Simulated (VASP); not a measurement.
# LiGa3 (Pm-3m) in VASP: a series of runs

The runs below take LiGa3 through single point, with PBEsol+D4.

Everything below comes from runs of VASP 6.6.1. Logs are shortened: lines on timing, memory, paths and dates and some standing lists are left out, and cuts for length are marked.

**1. The cell of the first run**

Symmetry: Pm-3m, No. 221, cubic system. The conventional cell has a = 3.531 Å, b = 3.531 Å, c = 3.531 Å, α = 90.00°, β = 90.00°, γ = 90.00°. Within 3.3 Å of Li (site symmetry m-3m) lie 12 Ga at 2.50 Å. Within 3.3 Å of Ga (site symmetry 4/mmm) lie 4 Li at 2.50 Å and 8 Ga at 2.50 Å.

**2. Single point, PBEsol+D4**

Input file INCAR:

```
SYSTEM = LiGa3
ALGO     = Normal         ! electronic algorithm
EDIFF    = 1E-6           ! SCF threshold, eV
ENCUT    = 520            ! plane-wave cutoff, eV
GGA      = PS             ! functional
ISIF     = 2              ! what is computed and relaxed
ISMEAR   = 0              ! smearing method
IVDW     = 13             ! dispersion correction
LASPH    = .TRUE.         ! aspherical terms in the spheres
LCHARG   = .FALSE.        ! write CHGCAR
LREAL    = .FALSE.        ! projectors in reciprocal space
LWAVE    = .FALSE.        ! write WAVECAR
NBANDS   = 29             ! bands
NELM     = 60             ! most SCF steps
PREC     = Accurate       ! precision mode
SIGMA    = 0.05           ! smearing width, eV
```

Input file KPOINTS:

```
k-points
0
G
  6 6 6
  0 0 0
```

Input file POSCAR:

```
LiGa3
1.0
    3.5312369278      0.0000000000      0.0000000000
    0.0000000000      3.5312369278      0.0000000000
    0.0000000000      0.0000000000      3.5312369278
Li Ga
1 3
Direct
    0.0000000000      0.0000000000      0.0000000000
    0.0000000000      0.5000000000      0.5000000000
    0.5000000000      0.0000000000      0.5000000000
    0.5000000000      0.5000000000      0.0000000000
```

Potentials or basis: VASP PAW PBE potentials, release 64 (Li_sv, Ga_d).

Run with:

```
cat potpaw_PBE.64/Li_sv/POTCAR potpaw_PBE.64/Ga_d/POTCAR > POTCAR
mpirun -np 1 vasp_std > vasp.out
```

OUTCAR:

```text
SYSTEM = LiGa3
   EDIFF = 1E-6
   ENCUT = 520
   GGA = PS
   ISIF = 2
   ISMEAR = 0
   IVDW = 13
   LASPH = .TRUE.
   LREAL = .FALSE.
   NELM = 60
   PREC = Accurate

 ion  position               nearest neighbor table
   1  0.000  0.000  0.000-   2 2.50   3 2.50   4 2.50   2 2.50   3 2.50   2 2.50   4 2.50   2 2.50
                             3 2.50   4 2.50   3 2.50   4 2.50
   2  0.000  0.500  0.500-   1 2.50   3 2.50   4 2.50   1 2.50   4 2.50   1 2.50   3 2.50   1 2.50
                             3 2.50   4 2.50   4 2.50   3 2.50
   3  0.500  0.000  0.500-   1 2.50   2 2.50   4 2.50   1 2.50   4 2.50   2 2.50   4 2.50   4 2.50
                             1 2.50   2 2.50   1 2.50   2 2.50
   4  0.500  0.500  0.000-   1 2.50   2 2.50   3 2.50   2 2.50   3 2.50   1 2.50   3 2.50   3 2.50
                             1 2.50   2 2.50   2 2.50   1 2.50

  LATTYP: Found a simple cubic cell.
 ALAT       =     3.5312369278

  Lattice vectors:

 A1 = (   3.5312369278,   0.0000000000,   0.0000000000)
 A2 = (   0.0000000000,   3.5312369278,   0.0000000000)
 A3 = (   0.0000000000,   0.0000000000,   3.5312369278)

Analysis of symmetry for initial positions (statically):
=====================================================================
 Subroutine PRICEL returns:
 Original cell was already a primitive cell.

 Routine SETGRP: Setting up the symmetry group for a
 simple cubic supercell.

 Subroutine GETGRP returns: Found 48 space group operations
 (whereof 48 operations were pure point group operations)
 out of a pool of 48 trial point group operations.

The static configuration has the point symmetry O_h .

Analysis of symmetry for dynamics (positions and initial velocities):
=====================================================================
 Subroutine PRICEL returns:
 Original cell was already a primitive cell.

 Routine SETGRP: Setting up the symmetry group for a
 simple cubic supercell.

 Subroutine GETGRP returns: Found 48 space group operations
 (whereof 48 operations were pure point group operations)
 out of a pool of 48 trial point group operations.

The dynamic configuration has the point symmetry O_h .

 Subroutine INISYM returns: Found 48 space group operations
 (whereof 48 operations are pure point group operations),
 and found     1 'primitive' translations

----------------------------------------------------------------------------------------

                                     Primitive cell

  volume of cell :      44.0332

  direct lattice vectors                    reciprocal lattice vectors
     3.531236928  0.000000000  0.000000000     0.283186889  0.000000000  0.000000000
     0.000000000  3.531236928  0.000000000     0.000000000  0.283186889  0.000000000
     0.000000000  0.000000000  3.531236928     0.000000000  0.000000000  0.283186889

  length of vectors
     3.531236928  3.531236928  3.531236928     0.283186889  0.283186889  0.283186889

  position of ions in fractional coordinates (direct lattice)
     0.000000000  0.000000000  0.000000000
     0.000000000  0.500000000  0.500000000
     0.500000000  0.000000000  0.500000000
     0.500000000  0.500000000  0.000000000

  ion indices of the primitive-cell ions
   primitive index   ion index
                 1           1
                 2           2
                 3           3
                 4           4

----------------------------------------------------------------------------------------

 KPOINTS: k-points

Automatic generation of k-mesh.
 Grid dimensions read from file:
 generate k-points for:    6    6    6

 Generating k-lattice:

  Cartesian coordinates                     Fractional coordinates (reciprocal lattice)
     0.047197815  0.000000000  0.000000000     0.166666667  0.000000000  0.000000000
     0.000000000  0.047197815  0.000000000     0.000000000  0.166666667  0.000000000
     0.000000000  0.000000000  0.047197815     0.000000000  0.000000000  0.166666667

  Length of vectors
     0.047197815  0.047197815  0.047197815

  Shift w.r.t. Gamma in fractional coordinates (k-lattice)
     0.000000000  0.000000000  0.000000000

 Subroutine IBZKPT returns following result:
 ===========================================

 Found     20 irreducible k-points:

 Following reciprocal coordinates:
            Coordinates               Weight
  0.000000  0.000000  0.000000      1.000000
  0.166667  0.000000  0.000000      6.000000
  0.333333  0.000000  0.000000      6.000000
  0.500000  0.000000  0.000000      3.000000
  0.166667  0.166667  0.000000     12.000000
  0.333333  0.166667  0.000000     24.000000
[... 12 lines left out ...]
  0.500000  0.500000  0.333333      6.000000
  0.500000  0.500000  0.500000      1.000000
   k-points           NKPTS =     20   k-points in BZ     NKDIM =     20   number of bands    NBANDS=     29
   number of dos      NEDOS =    301   number of ions     NIONS =      4
   total plane-waves  NPLWV =  21952
   dimension x,y,z NGX =    28 NGY =   28 NGZ =   28
   dimension x,y,z NGXF=    56 NGYF=   56 NGZF=   56
   ions per type =               1   3
   NGX,Y,Z   is equivalent  to a cutoff of  13.18, 13.18, 13.18 a.u.
   NGXF,Y,Z  is equivalent  to a cutoff of  26.36, 26.36, 26.36 a.u.
 SYSTEM =  LiGa3
   PREC   = accura    normal or accurate (medium, high low for compatibility)
   ISTART =      0    job   : 0-new  1-cont  2-samecut
   ICHARG =      2    charge: 1-file 2-atom 10-const
   ISPIN  =      1    spin polarized calculation?
   LNONCOLLINEAR =      F non collinear calculations
   LSORBIT =      F    spin-orbit coupling
   LASPH  =      T    aspherical Exc in radial PAW
   ENCUT  =  520.0 eV  38.22 Ry    6.18 a.u.   6.57  6.57  6.57*2*pi/ulx,y,z
   NELM   =     60;   NELMIN=  2; NELMDL= -5     # of ELM steps
   EDIFF  = 0.1E-05   stopping-criterion for ELM
   LREAL  =      F    real-space projection
   EDIFFG = 0.1E-04   stopping-criterion for IOM
   NSW    =      0    number of steps for IOM
   IBRION =     -1    ionic relax: 0-MD 1-quasi-New 2-CG
   NFREE  =      0    steps in history (QN), initial steepest desc. (CG)
   ISIF   =      2    stress and relaxation
   ISYM   =      2    0-nonsym 1-usesym 2-fastsym
   POTIM  = 0.5000    time-step for ionic-motion
   TEBEG  =    0.0;   TEEND  =   0.0 temperature during run
   PSTRESS=    0.0 pullay stress
   NELECT =      42.0000    total number of electrons
   NUPDOWN=      -1.0000    fix difference up-down
   EMIN   =  10.00;   EMAX   =-10.00  energy-range for DOS
   EFERMI =   0.00;   METHOD = LEGACY
   ISMEAR =     0;   SIGMA  =   0.05  broadening in eV -4-tet -1-fermi 0-gaus
   EFERMI_NEDOS =   21; number of points for ismear=-14 and -15
   IALGO  =     38    algorithm
   IMIX   =      4    mixing-type and parameters
     AMIX     =   0.40;   BMIX     =  1.00
     AMIX_MAG =   1.60;   BMIX_MAG =  1.00
  volume/ion in A,a.u.               =      11.01        74.29
  Fermi-wavevector in a.u.,A,eV,Ry     =   1.611503  3.045299 35.333532  2.596941
  Thomas-Fermi vector in A             =   2.706883
   LORBIT       =      0    0 simple, 1 ext, 2 COOP (PROOUT), +10 PAW based schemes
   GGA     = PS    functional components
   LHFCALC =     F    Hartree Fock is set to
   AEXX    =    0.0000 exact exchange contribution
   IVDW    =    13    specifies the selected vdW correction
   LEPSILON=     F    determine dielectric tensor
   LRPA    =     F    only Hartree local field effects (RPA)
 non-spin polarized calculation
 Gauss-broadening in eV      SIGMA  =   0.05
  energy-cutoff  :      520.00
  volume of cell :       44.03
 maximum number of plane-waves:      1213
 NGX is ok and might be reduce to    28
   NGX = 13   NGY = 13   NGZ = 13

 number of electron      42.0000068 magnetization

 Free energy of the ion-electron system (eV)
  ---------------------------------------------------
  ext. energy  EPLUGINS =         0.00000000
  ---------------------------------------------------
  free energy    TOTEN  =       -10.55508462 eV

  energy without entropy =      -10.55249600  energy(sigma->0) =      -10.55379031

 E-fermi :   9.6632     XC(G=0): -12.9356

 val. band max:        9.6138363439   @ k =   0.3333   0.1667   0.0000
 cond. band min:       9.7350288715   @ k =   0.5000   0.3333   0.1667
 fundamental gap:      0.1211925276
 Fermi energy:         9.6632192531

 k-point     1 :       0.0000    0.0000    0.0000
  band No.  band energies     occupation
      1     -36.3831      2.00000
      2      -6.8038      2.00000
      3      -6.5749      2.00000
      4      -6.5749      2.00000
      5      -6.5749      2.00000
      6      -6.3179      2.00000
[... 21 lines left out ...]
     28      18.1113      0.00000
     29      18.1113      0.00000

 k-point     2 :       0.1667    0.0000    0.0000
  band No.  band energies     occupation
      1     -36.3824      2.00000
      2      -6.7244      2.00000
      3      -6.5573      2.00000
      4      -6.5141      2.00000
      5      -6.5141      2.00000
      6      -6.3037      2.00000
[... 21 lines left out ...]
     28      18.2961      0.00000
     29      18.2961      0.00000

 k-point     3 :       0.3333    0.0000    0.0000
  band No.  band energies     occupation
      1     -36.3811      2.00000
      2      -6.5422      2.00000
      3      -6.5192      2.00000
      4      -6.3420      2.00000
      5      -6.3420      2.00000
      6      -6.2750      2.00000
[... 21 lines left out ...]
     28      19.4403      0.00000
     29      19.4403      0.00000

 k-point     4 :       0.5000    0.0000    0.0000
  band No.  band energies     occupation
      1     -36.3803      2.00000
      2      -6.4985      2.00000
      3      -6.4318      2.00000
      4      -6.2436      2.00000
      5      -6.1511      2.00000
      6      -6.1511      2.00000
[... 469 lines left out ...]
     28      22.4340      0.00000
     29      23.8877      0.00000

 k-point    19 :       0.5000    0.5000    0.3333
  band No.  band energies     occupation
      1     -36.3768      2.00000
      2      -6.4355      2.00000
      3      -6.4307      2.00000
      4      -6.4307      2.00000
      5      -6.3428      2.00000
      6      -6.1599      2.00000
[... 21 lines left out ...]
     28      24.0660      0.00000
     29      25.0521      0.00000

 k-point    20 :       0.5000    0.5000    0.5000
  band No.  band energies     occupation
      1     -36.3765      2.00000
      2      -6.4803      2.00000
      3      -6.4803      2.00000
      4      -6.4803      2.00000
      5      -6.3831      2.00000
      6      -6.1651      2.00000
[... 21 lines left out ...]
     28      25.9060      0.00000
     29      25.9110      0.00000

------------------------ aborting loop because EDIFF is reached ----------------------------------------

  DFT-D4 for vdW energy calculation

  Edisp (eV):   -1.19380

  FORCE on cell =-STRESS in cart. coord.  units (eV):
  Direction    XX          YY          ZZ          XY          YZ          ZX
  --------------------------------------------------------------------------------------
  -------------------------------------------------------------------------------------
  Total      12.29710    12.29710    12.29710     0.00000    -0.00000     0.00000
  in kB     447.43771   447.43771   447.43771     0.00000    -0.00000     0.00000
  external pressure =      447.44 kB  Pullay stress =        0.00 kB

 VOLUME and BASIS-vectors are now :
 -----------------------------------------------------------------------------
  energy-cutoff  :      520.00
  volume of cell :       44.03
      direct lattice vectors                 reciprocal lattice vectors
     3.531236928  0.000000000  0.000000000     0.283186889  0.000000000  0.000000000
     0.000000000  3.531236928  0.000000000     0.000000000  0.283186889  0.000000000
     0.000000000  0.000000000  3.531236928     0.000000000  0.000000000  0.283186889

 POSITION                                       TOTAL-FORCE (eV/Angst)
 -----------------------------------------------------------------------------------
      0.00000      0.00000      0.00000         0.000000      0.000000      0.000000
      0.00000      1.76562      1.76562         0.000000      0.000000      0.000000
      1.76562      0.00000      1.76562         0.000000      0.000000      0.000000
      1.76562      1.76562      0.00000         0.000000      0.000000      0.000000
 -----------------------------------------------------------------------------------
    total drift:                                0.000000      0.000000      0.000000

  FREE ENERGIE OF THE ION-ELECTRON SYSTEM (eV)
  ---------------------------------------------------
  free  energy   TOTEN  =       -11.7488845336 eV

  energy  without entropy=      -11.7462959164  energy(sigma->0) =      -11.74759022
```

Run time: 14 s. Hardware: 1 thread of AMD EPYC 9R45 (Zen 5), shared host; peak memory 0.13 GiB.

Results:

```
Free energy                : -11.7489 eV
Band gap on the k mesh     : zero (band 21 reaches 12.61 eV, above the bottom of band 22 at 4.70 eV)
Dispersion energy per atom : -0.298 eV
```

Caveat: the cutoff is under 1.25 times the usual one of these potentials, so pressure, stress and relaxed cells hold a basis-set (Pulay) error; the PAW data sets were made with another functional, which shifts forces and pressure a little; pairwise dispersion overbinds metals, which lowers pressure and volume.

**3. Single point, PBEsol+D4**

This run uses another cell than the first one, of 11.81 Å³/atom, 1.073 times its volume.

Input file INCAR:

```
PREC     = Accurate       # precision mode
ENCUT    = 520            # plane-wave cutoff, eV
EDIFF    = 1E-7           # SCF threshold, eV
ISMEAR   = 0              # smearing method
SIGMA    = 0.05           # smearing width, eV
LREAL    = False          # projectors in reciprocal space
LASPH    = True           # aspherical terms in the spheres
NELM     = 80             # most SCF steps
ALGO     = Normal         # electronic algorithm
ISIF     = 2              # what is computed and relaxed
LWAVE    = False          # write WAVECAR
LCHARG   = False          # write CHGCAR
GGA      = PS             # functional
IVDW     = 13             # dispersion correction
NBANDS   = 29             # bands
```

Input file KPOINTS:

```
regular mesh
0
Gamma
  6 6 6
```

Input file POSCAR:

```
LiGa3
1.0
    3.6154490592      0.0000000000      0.0000000000
    0.0000000000      3.6154490592      0.0000000000
    0.0000000000      0.0000000000      3.6154490592
Li Ga
1 3
Direct
    0.0000000000      0.0000000000      0.0000000000
    0.0000000000      0.5000000000      0.5000000000
    0.5000000000      0.0000000000      0.5000000000
    0.5000000000      0.5000000000      0.0000000000
```

Potentials or basis: VASP PAW PBE potentials, release 64 (Li_sv, Ga_d).

Run with:

```
cat potpaw_PBE.64/Li_sv/POTCAR potpaw_PBE.64/Ga_d/POTCAR > POTCAR
mpirun -np 1 vasp_std > vasp.out
```

It took 15 s on 1 thread of AMD EPYC 9R45 (Zen 5), shared host; peak memory 0.13 GiB.

Results (log left out):

```
Free energy                : -12.4911 eV
Band gap on the k mesh     : zero (band 21 reaches 11.58 eV, above the bottom of band 22 at 3.83 eV)
Dispersion energy per atom : -0.280 eV
```

Levels at points of the mesh, in eV from the Fermi level:
| k point | band 17 | band 18 | band 19 | band 20 | band 21 | band 22 | band 23 | band 24 | band 25 | band 26 |
| --- | --- | --- | --- | --- | --- | --- | --- | --- | --- | --- |
| (0.00, 0.00, 0.00) | -13.47 | -3.19 | -3.19 | -3.19 | -0.92 | -0.92 | 3.48 | 7.52 | 7.52 | 7.52 |
| (0.50, 0.00, 0.00) | -11.45 | -9.65 | -0.48 | -0.48 | 1.02 | 1.02 | 1.23 | 1.88 | 2.36 | 5.99 |
| (0.50, 0.50, 0.00) | -8.94 | -7.92 | -7.92 | -5.06 | 2.78 | 3.02 | 3.02 | 3.91 | 4.79 | 4.79 |
| (0.50, 0.50, 0.50) | -6.44 | -4.99 | -4.99 | -4.99 | -4.98 | -4.98 | -4.98 | 2.87 | 14.90 | 14.90 |

Caveat: the cutoff is under 1.25 times the usual one of these potentials, so pressure, stress and relaxed cells hold a basis-set (Pulay) error; the PAW data sets were made with another functional, which shifts forces and pressure a little; pairwise dispersion overbinds metals, which lowers pressure and volume.

**4. Single point, PBEsol+D4**

This run uses another cell than the first one, of 13.06 Å³/atom, 1.186 times its volume.

Input file INCAR:

```
SYSTEM = LiGa3
ALGO     = Normal         ! electronic algorithm
EDIFF    = 1E-7           ! SCF threshold, eV
ENCUT    = 520            ! plane-wave cutoff, eV
GGA      = PS             ! functional
ISIF     = 2              ! what is computed and relaxed
ISMEAR   = 0              ! smearing method
IVDW     = 13             ! dispersion correction
LASPH    = .True.         ! aspherical terms in the spheres
LCHARG   = .True.         ! write CHGCAR
LELF     = .True.         ! ELF
LREAL    = .False.        ! projectors in reciprocal space
LVHAR    = .True.       
LWAVE    = .False.        ! write WAVECAR
NBANDS   = 29             ! bands
NELM     = 80             ! most SCF steps
PREC     = Accurate       ! precision mode
SIGMA    = 0.05           ! smearing width, eV
```

Input file KPOINTS:

```
k-points
0
Gamma
  6 6 6
  0 0 0
```

Input file POSCAR:

```
LiGa3
1.0
    3.7382559608      0.0000000000      0.0000000000
    0.0000000000      3.7382559608      0.0000000000
    0.0000000000      0.0000000000      3.7382559608
Li Ga
1 3
Direct
    0.0000000000      0.0000000000      0.0000000000
    0.0000000000      0.5000000000      0.5000000000
    0.5000000000      0.0000000000      0.5000000000
    0.5000000000      0.5000000000      0.0000000000
```

Run with:

```
cat potpaw_PBE.64/Li_sv/POTCAR potpaw_PBE.64/Ga_d/POTCAR > POTCAR
mpirun -np 1 vasp_std > vasp.out
```

Wall time 17 s (1 thread of AMD EPYC 9R45 (Zen 5), shared host); peak memory 0.13 GiB.

Results (log left out):

| Property | Result |
| --- | --- |
| Free energy | -13.1714 eV |
| Band gap on the k mesh | zero (band 21 reaches 10.25 eV, above the bottom of band 22 at 3.20 eV) |
| Dispersion energy per atom | -0.255 eV |

Levels at points of the mesh, in eV from the Fermi level:
```
           k point  band 18  band 19  band 20  band 21  band 22  band 23  band 24  band 25
(0.00, 0.00, 0.00)    -2.83    -2.83    -2.83    -1.20    -1.20     3.34     6.97     6.97
(0.50, 0.00, 0.00)    -9.02    -0.37    -0.37     0.58     1.07     1.07     1.88     2.36
(0.50, 0.50, 0.00)    -7.49    -7.49    -4.61     2.60     2.86     2.86     3.44     4.32
(0.50, 0.50, 0.50)    -4.97    -4.97    -4.97    -4.45    -4.45    -4.45     2.69    13.66
```

Caveat: the cutoff is under 1.25 times the usual one of these potentials, so pressure, stress and relaxed cells hold a basis-set (Pulay) error; the PAW data sets were made with another functional, which shifts forces and pressure a little; pairwise dispersion overbinds metals, which lowers pressure and volume.

(Continued in part 2 of 2.)
